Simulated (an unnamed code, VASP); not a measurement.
# Ti4H (H/Ti(0001)): VASP beside the unnamed code

One calculation is typed for both programs; each brings its own data sets. How far apart do they land? The structure shown is the end of the unnamed-code relaxation below.

Method: plane waves, with VASP 6.6.1 beside it; PBE, in the unnamed code.

### Step 1. The structure

The cell holds 5 atoms: 4 Ti and 1 H. Cell: a = 2.950 Å, b = 2.950 Å, c = 25.905 Å, α = 90.0°, β = 90.0°, γ = 60.0°. Vacuum lies along c.

### Step 2. The unnamed code: relaxation, PBE

The unnamed code runs on its PAW soft_1 files.

This run makes the geometry at which the two programs are then compared.

Input file input.yaml:

```yaml
crystal:
  lattice:
    - [2.95, 0.0, 0.0]
    - [1.475, 2.5547749412, 0.0]
    - [0.0, 0.0, 25.9053905263]
  atoms:
    - { symbol: Ti, position: [0.6666666667, 0.6666666667, 0.3474180399] }
    - { symbol: Ti, position: [0.0, 0.0, 0.4378355148] }
    - { symbol: Ti, position: [0.6666666667, 0.6666666667, 0.5308695644] }
    - { symbol: Ti, position: [0.0, 0.0, 0.6145744501] }
    - { symbol: H, position: [0.3333333333, 0.3333333333, 0.6525819601] }
kpoints:
  mp_grid: { grid: [12, 12, 1] }
hamiltonian:
  xc: pbe
  pseudopotentials: { kind: paw, paw: { folder: soft_1 } }
scf:
  occupations: { method: fermi_dirac, width: 0.1 }
  convergence: { dr2_threshold: 1.0e-08 }
efield:
  axis: 3
  dipole_correction: true
  ramp_position: 0.97
  ramp_width: 0.06
relax:
  f_tol: 0.02
  max_steps: 60
  constraints: [{ sites: [0, 1] }]
output:
  write_potential: true
  write_density: true
  volumetric_format: npy
```

Run with:

```sh
$ dft run input.yaml --threads 4 --pin off --max-ram 16384MiB --backend cpu --events-out ev --progress --plain --runs-dir out
```

Numbers of over 12 decimals in the logs are rounded to 6 here.

Output:

```text
Engine: dft, aarch64-unknown-linux-gnu
Pseudopotentials: kind: paw
Pseudopotential: Ti, paw, valence charge 12, recommended cutoff 420 eV (normal), soft_1/Ti.paw
Pseudopotential: H, paw, valence charge 1, recommended cutoff 420 eV (normal), soft_1/H.paw
Functional definition: PBE
  parameter kappa = 0.804
  parameter beta = 0.066725
  exchange = pbe_x(kappa = kappa, mu = beta*pi^2/3)
  correlation = pbe_c(beta = beta)
Crystal: 5 atoms, lattice volume = 195.238 Å³
Basis set: ecut = 420 eV, 3759 PW (Γ), exchange–correlation on 40×40×360 points (8 copies of the dense FFT grid, shifted against one another)
Bands: 30, of which v1, the nominal top of the filled ones, is band 25 counted from 1 (24 counted from 0)
Symmetry: 6 space group operations
Space group: P3m1 (ITA 156), of the structure as read, at distance tolerance 5.8e-5 Å
k-points: 19 of 144 (time reversal used)
Non-local potential: Ti, projectors of the file, l = 0: 3, l = 1: 2, l = 2: 3, l = 3: 1
Non-local potential: H, projectors of the file, l = 0: 2, l = 1: 1
PAW form: soft (Blöchl's): semilocal exchange-correlation on the pseudo side does not see the compensation charge
PAW one-centre angular grid: Ti, 590 points (default); XC on 64 Gauss nodes
PAW one-centre angular grid: H, 110 points (default); XC on 64 Gauss nodes
Initial density: superposition of atomic densities (neutral atoms: chi_scale 0, normalization atom)
Initial wavefunctions: pseudopotential atomic-orbital guess
Functional: x = pbe(κ = 0.804, μ = 0.219515), c = pbe(β = 0.066725)
SCF iter   1: F=—  HF=-10016.951614 eV  |F-HF|=—  |Δ(HF+E_count)|=         —  Δρ=5.36e-2  dr2=6.27e1  ethr=3.10e-3  p=-0.000 e·Å  D=-1.31e-7 V/Å  ΔV_dip=0.00 eV  dr2_dipole=1.38e1  V_vac-E_F(+/−)=8.05/8.05 eV  ⟨swp⟩=9.2  Hψ=2867  notcnv=0
efield: sawtooth ramp at fractional position 0.9700 (set: `efield.ramp_position`, or a place that a band, a saddle search or an elastic batch's reference lends), width 0.0600; the density the first Hamiltonian is built on has a dipole p = -0.000 e·Å; the dipole correction subtracts the counter field D = -1.31e-7 V/Å, which shifts the + side's vacuum level by +0.00 eV against the − side's; the planar-averaged density in the ramp window peaks in size at 1.8e-6 e/Å³
preconditioner: auto → LDOS  [metal: Δε(μ)=0.069 eV  Ē_g=3.077 eV  σ=0.100 eV  W_gap=0.17  n_scr=16 (ndim 8)  ℏωp=11.0 eV  f_vac=0.549  D(μ)=4.82/eV (n_scr^D=16)  β→1.0]
SCF iter   2: F=—  HF=-10018.437107 eV  |F-HF|=—  |Δ(HF+E_count)|=    1.49e0  Δρ=7.87e-2  dr2=2.21e2  ethr=3.10e-3  p=-0.154 e·Å  D=-1.43e-1 V/Å  ΔV_dip=3.70 eV  dr2_dipole=7.87e1  V_vac-E_F(+/−)=3.57/-0.13 eV  ⟨swp⟩=8.2  Hψ=2395  notcnv=0  recentre
SCF iter   3: F=—  HF=-10014.272700 eV  |F-HF|=—  |Δ(HF+E_count)|=    4.16e0  Δρ=2.44e-2  dr2=1.69e1  ethr=3.10e-3  p=-0.015 e·Å  D=-1.43e-2 V/Å  ΔV_dip=0.37 eV  dr2_dipole=4.74e0  V_vac-E_F(+/−)=6.06/5.70 eV  ⟨swp⟩=5.6  Hψ=2070  notcnv=0
SCF iter   4: F=—  HF=-10013.880021 eV  |F-HF|=—  |Δ(HF+E_count)|=   3.93e-1  Δρ=7.94e-3  dr2=9.77e-1  ethr=3.10e-3  p=0.016 e·Å  D=1.45e-2 V/Å  ΔV_dip=-0.38 eV  dr2_dipole=2.91e-1  V_vac-E_F(+/−)=4.72/5.10 eV  ⟨swp⟩=2.8  Hψ=1001  notcnv=0
SCF iter   5: F=—  HF=-10013.865386 eV  |F-HF|=—  |Δ(HF+E_count)|=   1.46e-2  Δρ=4.71e-3  dr2=6.06e-1  ethr=1.99e-3  p=0.000 e·Å  D=2.03e-4 V/Å  ΔV_dip=-0.01 eV  dr2_dipole=2.11e-1  V_vac-E_F(+/−)=4.45/4.46 eV  ⟨swp⟩=2.2  Hψ=663  notcnv=0
SCF iter   6: F=—  HF=-10013.860063 eV  |F-HF|=—  |Δ(HF+E_count)|=   5.32e-3  Δρ=9.49e-4  dr2=3.92e-3  ethr=1.24e-3  p=-0.004 e·Å  D=-3.96e-3 V/Å  ΔV_dip=0.10 eV  dr2_dipole=2.33e-5  V_vac-E_F(+/−)=4.39/4.29 eV  ⟨swp⟩=1.3  Hψ=588  notcnv=0
SCF iter   7: F=—  HF=-10013.859078 eV  |F-HF|=—  |Δ(HF+E_count)|=   9.85e-4  Δρ=3.88e-4  dr2=7.10e-4  ethr=8.00e-6  p=0.002 e·Å  D=1.43e-3 V/Å  ΔV_dip=-0.04 eV  dr2_dipole=5.21e-5  V_vac-E_F(+/−)=4.37/4.41 eV  ⟨swp⟩=2.8  Hψ=920  notcnv=0
SCF iter   8: F=—  HF=-10013.859322 eV  |F-HF|=—  |Δ(HF+E_count)|=   2.44e-4  Δρ=1.50e-4  dr2=1.10e-4  ethr=1.45e-6  p=0.004 e·Å  D=3.27e-3 V/Å  ΔV_dip=-0.08 eV  dr2_dipole=3.11e-7  V_vac-E_F(+/−)=4.37/4.46 eV  ⟨swp⟩=2.3  Hψ=786  notcnv=0
SCF iter   9: F=—  HF=-10013.859338 eV  |F-HF|=—  |Δ(HF+E_count)|=   1.60e-5  Δρ=8.07e-5  dr2=3.44e-5  ethr=2.24e-7  p=0.003 e·Å  D=2.69e-3 V/Å  ΔV_dip=-0.07 eV  dr2_dipole=3.94e-7  V_vac-E_F(+/−)=4.37/4.44 eV  ⟨swp⟩=2.1  Hψ=786  notcnv=0
SCF iter  10: F=—  HF=-10013.859363 eV  |F-HF|=—  |Δ(HF+E_count)|=   2.42e-5  Δρ=3.15e-5  dr2=5.77e-6  ethr=7.02e-8  p=0.002 e·Å  D=1.64e-3 V/Å  ΔV_dip=-0.04 eV  dr2_dipole=9.85e-9  V_vac-E_F(+/−)=4.37/4.41 eV  ⟨swp⟩=2.1  Hψ=737  notcnv=0
[...]
efield: sawtooth ramp at fractional position 0.9700 (set: `efield.ramp_position`, or a place that a band, a saddle search or an elastic batch's reference lends), width 0.0600; the density the first Hamiltonian is built on has a dipole p = 0.002 e·Å; the dipole correction subtracts the counter field D = 1.43e-3 V/Å, which shifts the + side's vacuum level by -0.04 eV against the − side's; the planar-averaged density in the ramp window peaks in size at 2.6e-6 e/Å³
preconditioner: auto → LDOS  [metal: Δε(μ)=0.039 eV  Ē_g=2.556 eV  σ=0.100 eV  W_gap=0.10  n_scr=16 (ndim 8)  ℏωp=11.0 eV  f_vac=0.560  D(μ)=6.48/eV (n_scr^D=20)  β→1.0]
[...]
SCF iter   9: F=-10013.866771 eV  HF=-10013.866771 eV  |F-HF|=3.03e-9  |Δ(HF+E_count)|=   2.13e-8  Δρ=9.20e-7  dr2=2.74e-9  ethr=2.04e-11  p=-0.002 e·Å  D=-1.47e-3 V/Å  ΔV_dip=0.04 eV  dr2_dipole=7.34e-11  V_vac-E_F(+/−)=4.44/4.40 eV  ⟨swp⟩=9.5  Hψ=3861  notcnv=0
SCF 2 converged in 9 iterations: F = -10013.866771 eV  dr2 = 2.74e-9
relax step   2: F+E_penalty+E_count = -10013.86677058 eV  Δ(F+E_penalty+E_count) = -7.384e-3 eV  max|allowed force component| = 1.680e-1 eV/Å  Δτ_max = 0.1227 Å  (9 SCF iters, accepted)
iter 1 solved again at ethr=2.65e-4 eV; its pass at ethr=3.10e-3 eV (dr2=1.30e-1 eV) is discarded
SCF iter   1: F=—  HF=-10013.875121 eV  |F-HF|=—  |Δ(HF+E_count)|=         —  Δρ=2.97e-3  dr2=1.41e-1  ethr=2.65e-4  p=-0.002 e·Å  D=-1.47e-3 V/Å  ΔV_dip=0.04 eV  dr2_dipole=2.92e-2  V_vac-E_F(+/−)=4.45/4.41 eV  ⟨swp⟩=1.1  Hψ=1804  notcnv=0
efield: sawtooth ramp at fractional position 0.9700 (set: `efield.ramp_position`, or a place that a band, a saddle search or an elastic batch's reference lends), width 0.0600; the density the first Hamiltonian is built on has a dipole p = -0.002 e·Å; the dipole correction subtracts the counter field D = -1.47e-3 V/Å, which shifts the + side's vacuum level by +0.04 eV against the − side's; the planar-averaged density in the ramp window peaks in size at 3.3e-6 e/Å³
preconditioner: auto → LDOS  [metal: Δε(μ)=0.001 eV  Ē_g=2.552 eV  σ=0.100 eV  W_gap=0.00  n_scr=16 (ndim 8)  ℏωp=11.0 eV  f_vac=0.564  D(μ)=6.50/eV (n_scr^D=20)  β→1.0]
SCF iter   2: F=—  HF=-10013.871359 eV  |F-HF|=—  |Δ(HF+E_count)|=   3.76e-3  Δρ=1.25e-3  dr2=1.37e-2  ethr=2.65e-4  p=0.004 e·Å  D=3.71e-3 V/Å  ΔV_dip=-0.10 eV  dr2_dipole=1.87e-3  V_vac-E_F(+/−)=4.31/4.40 eV  ⟨swp⟩=2.0  Hψ=686  notcnv=0
SCF iter   3: F=—  HF=-10013.870801 eV  |F-HF|=—  |Δ(HF+E_count)|=   5.59e-4  Δρ=6.84e-4  dr2=3.98e-3  ethr=2.79e-5  p=-0.001 e·Å  D=-9.96e-4 V/Å  ΔV_dip=0.03 eV  dr2_dipole=4.59e-5  V_vac-E_F(+/−)=4.43/4.40 eV  ⟨swp⟩=2.4  Hψ=859  notcnv=0
SCF iter   4: F=—  HF=-10013.870455 eV  |F-HF|=—  |Δ(HF+E_count)|=   3.46e-4  Δρ=1.54e-4  dr2=2.57e-4  ethr=8.12e-6  p=-0.001 e·Å  D=-6.35e-4 V/Å  ΔV_dip=0.02 eV  dr2_dipole=2.04e-8  V_vac-E_F(+/−)=4.42/4.40 eV  ⟨swp⟩=1.9  Hψ=802  notcnv=0
SCF iter   5: F=—  HF=-10013.870439 eV  |F-HF|=—  |Δ(HF+E_count)|=   1.63e-5  Δρ=4.09e-5  dr2=1.27e-5  ethr=5.25e-7  p=-0.000 e·Å  D=-4.33e-4 V/Å  ΔV_dip=0.01 eV  dr2_dipole=4.38e-10  V_vac-E_F(+/−)=4.42/4.40 eV  ⟨swp⟩=2.2  Hψ=781  notcnv=0
SCF iter   6: F=—  HF=-10013.870438 eV  |F-HF|=—  |Δ(HF+E_count)|=   8.32e-7  Δρ=1.12e-5  dr2=7.60e-7  ethr=2.60e-8  p=-0.000 e·Å  D=-4.02e-4 V/Å  ΔV_dip=0.01 eV  dr2_dipole=1.78e-8  V_vac-E_F(+/−)=4.41/4.40 eV  ⟨swp⟩=2.2  Hψ=775  notcnv=0
SCF iter   7: F=—  HF=-10013.870478 eV  |F-HF|=—  |Δ(HF+E_count)|=   4.02e-5  Δρ=2.04e-6  dr2=1.15e-8  ethr=1.55e-9  p=-0.000 e·Å  D=-3.73e-4 V/Å  ΔV_dip=0.01 eV  dr2_dipole=1.93e-10  V_vac-E_F(+/−)=4.41/4.40 eV  ⟨swp⟩=2.5  Hψ=917  notcnv=0
SCF iter   8: F=-10013.870478 eV  HF=-10013.870478 eV  |F-HF|=5.02e-9  |Δ(HF+E_count)|=   2.39e-8  Δρ=6.86e-7  dr2=1.12e-9  ethr=2.04e-11  p=-0.000 e·Å  D=-3.64e-4 V/Å  ΔV_dip=0.01 eV  dr2_dipole=1.85e-10  V_vac-E_F(+/−)=4.41/4.40 eV  ⟨swp⟩=9.5  Hψ=3858  notcnv=0
SCF 3 converged in 8 iterations: F = -10013.870478 eV  dr2 = 1.12e-9
relax step   3: F+E_penalty+E_count = -10013.87047794 eV  Δ(F+E_penalty+E_count) = -3.707e-3 eV  max|allowed force component| = 1.660e-2 eV/Å  Δτ_max = 0.0502 Å  (8 SCF iters, accepted)
NSCF: frozen V_eff on 19 k-points
the band table was solved once a step of the walk had ended and its energy, with any forces and stress, was formed, with the checks that follow a solve (2729 applications of the Hamiltonian). They found nothing against the state; the energy, forces and stress were not computed again (output.eigenvalues in the input reference)
SCF converged after 8 iterations
Free energy (F): -10013.870478 eV
Harris-Foulkes:  -10013.870478 eV  (|F-HF|=5.02e-9)
Internal energy: -10013.657923 eV  (E = F + TS)
E sigma→0 (E₀):  -10013.764200 eV
Entropy (-TS):   -0.212555 eV (-42.511 meV/atom)
Fermi energy:    2.074824 eV
Dipole field:    D = -0.000346 V/Å  (p = -0.000373 e·Å, saw-weighted, corrected)
Work function:   Φ+ = 4.4139 eV   Φ− = 4.4049 eV
Levels:          The Fermi level and band energies are counted from a zero that moves with the ramp; work functions are not
--- Per-component energies (eV) ---
  E_band       = -1177.529560
  E_kinetic    = 1133.655655
  E_local      = -54726.407687  (includes V_loc(G=0)·N_el)
  E_nonlocal   = 242.205133
  E_hartree    = 26729.265961
  E_xc         = -471.446843
  E_vxc        = -590.462249  (∫ρ·V_xc dr)
  E_paw        = -4168.581506  (= ΣΔE_a)
  E_vpaw       = -695.047456  (= ΣTr[D̂ρ^β])
  E_aug_tail   = -0.001299  (compensation charges beyond the density's cutoff)
  E_efield     = 0.000000  (sawtooth field / dipole correction)
  E_vefield    = -0.005909  (∫n·V_field dr)
  E_ewald      = 21247.652663
  E_smearing   = -0.212555  (= −TS)
  E_closure    = -0.000000  (closes the sum)
  Σ components = -10013.870478   (vs F -10013.870478, Δ=0.00e0)
--- Forces (eV/Å), atoms counted from 1 ---
  atom   1  Ti     0.00000000    -0.00000000     0.59954991
  atom   2  Ti     0.00000000     0.00000000    -0.60169354
  atom   3  Ti     0.00000000    -0.00000000    -0.01561059
  atom   4  Ti    -0.00000000     0.00000000     0.01660340
  atom   5  H     -0.00000000    -0.00000000     0.00116217
  max |Σ_I F_I| component: 1.14e-5 eV/Å
--- Band table (eV; the first three rows and the last of 19) ---
  k-point 0: bands = [... 21 lower, 1.9470, 2.4050, 2.4675, 2.7193, 2.7193, 2.7939, 2.7939, 2.8587, ... 1 higher]
  k-point 1: bands = [... 21 lower, 1.8871, 2.2245, 2.3912, 2.5289, 2.6261, 2.8013, 2.8270, 2.9037, ... 1 higher]
  k-point 2: bands = [... 21 lower, 1.6001, 1.8770, 2.1012, 2.3085, 2.4025, 2.7208, 2.9372, 3.0661, ... 1 higher]
  k-point 18: bands = [... 21 lower, 0.9011, 1.2930, 1.3747, 2.0108, 2.0377, 2.1718, 2.2117, 2.3487, ... 1 higher]
--- Relaxed structure (3 steps of the walk, 3 accepted, 0 SCFs on fresh bases) ---
  F+E_penalty+E_count = -10013.87047794 eV   max|allowed force component| = 1.660e-2 eV/Å
  atoms:
    - { symbol: Ti, position: [0.666667, 0.666667, 0.347418] }
    - { symbol: Ti, position: [-1.850371707762447e-17, -1.8503717077624474e-17, 0.437836] }
    - { symbol: Ti, position: [0.666667, 0.666667, 0.530441] }
    - { symbol: Ti, position: [-1.7926653806434882e-17, -1.8503717077624474e-17, 0.616350] }
    - { symbol: H, position: [0.333333, 0.333333, 0.655381] }
```

Wall time 7.7 s (4 threads of Arm Neoverse V2, shared host); peak memory 0.48 GiB.

(Continued in part 2 of 3.)

[Lines on the potential files, build, host, timing and source positions are cut from VASP's logs without a mark.]

[Logs are printed without paths, hosts, clocks, repeated set-up lines and the standing remarks that a program may print on its own settings, such as how far it seeks lower states.]

[Hosts, paths, dates, database ids (printed as entryN), source tags and the programs' standing remarks are cut or masked in the printed files.]

[VASP runs that did not converge can be left out without a line of their own.]
